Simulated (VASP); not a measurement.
MnS (space group Fm-3m): the measured cell of entry 9008675 of the Crystallography Open Database is

```
CELL_PARAMETERS angstrom
      0.00000     2.61180     2.61180
      2.61180     0.00000     2.61180
      2.61180     2.61180     0.00000
ATOMIC_POSITIONS crystal
  Mn 0.00000 0.00000 0.00000
  S  0.50000 0.50000 0.50000
```

Method: r2SCAN meta-GGA, VASP's PBE PAW potentials (set 64) (plane waves; VASP). Run with 400 eV cut-off, 14×14×14 Γ-centred mesh, tetrahedra with Blöchl corrections, potentials Mn_pv S.

The calculation is for a static lattice at zero pressure; the measurement, whose temperature isn't given here, holds thermal and zero-point expansion. The entry's conditions were not checked, so it may have been measured under pressure.

The moments were started parallel, and other spin orders were not tried in this run.

Q: How far does the relaxed conventional cell lie from the measured one?

A: 
```csv
,measured,computed,difference
a (Å),5.224,5.214,-0.2 %
V (Å³/atom),17.82,17.72,-0.5 %
```

The structure comes from a measured MnS entry (Fm-3m) of the Crystallography Open Database, whose conditions weren't checked. It was relaxed first. Symmetry was kept, so distortions that lower it aren't found.
